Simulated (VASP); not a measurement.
OSZICAR of a VASP run on Mg2Si (antifluorite):

File OSZICAR:
```
       N       E                     dE             d eps       ncg     rms          rms(c)
DAV:   1     0.670549380566E+01    0.67055E+01   -0.26735E+03   256   0.712E+02
DAV:   2    -0.942069380318E+01   -0.16126E+02   -0.15857E+02   368   0.672E+01
DAV:   3    -0.974001896928E+01   -0.31933E+00   -0.31933E+00   328   0.110E+01
DAV:   4    -0.974132592027E+01   -0.13070E-02   -0.13070E-02   424   0.794E-01
DAV:   5    -0.974132683085E+01   -0.91057E-06   -0.91057E-06   328   0.214E-02    0.368E+00
DAV:   6    -0.927895835178E+01    0.46237E+00   -0.10552E+00   264   0.433E+00    0.211E+00
DAV:   7    -0.920336554131E+01    0.75593E-01   -0.37702E-01   336   0.280E+00    0.899E-01
DAV:   8    -0.920175011491E+01    0.16154E-02   -0.15547E-02   280   0.828E-01    0.218E-01
DAV:   9    -0.920160554525E+01    0.14457E-03   -0.61501E-04   328   0.149E-01    0.164E-01
DAV:  10    -0.920172532475E+01   -0.11978E-03   -0.44824E-04   280   0.123E-01    0.105E-01
DAV:  11    -0.920172057409E+01    0.47507E-05   -0.78149E-06   328   0.195E-02    0.518E-02
DAV:  12    -0.920172261465E+01   -0.20406E-05   -0.82829E-06   288   0.172E-02    0.435E-03
DAV:  13    -0.920172256811E+01    0.46543E-07   -0.29914E-07   344   0.327E-03
   1 F= -.92017226E+01 E0= -.92014788E+01  d E =-.487486E-03
```

Question: Which electronic solver shows in the log?

Answer: It is blocked Davidson (ALGO = Normal, or the opening steps of other solvers). The INCAR had ALGO = Normal.

Question: Can the final energy be trusted as converged?

Answer: The calculation finished and met its thresholds. It stopped with EDIFF = 1E-7, NELM = 100 (AM05 GGA, plane waves, VASP's PBE PAW potentials (set 64)).

The compound is Mg2Si in the antifluorite structure. This cell is one point of a volume scan, at 0.97 of the reference volume.
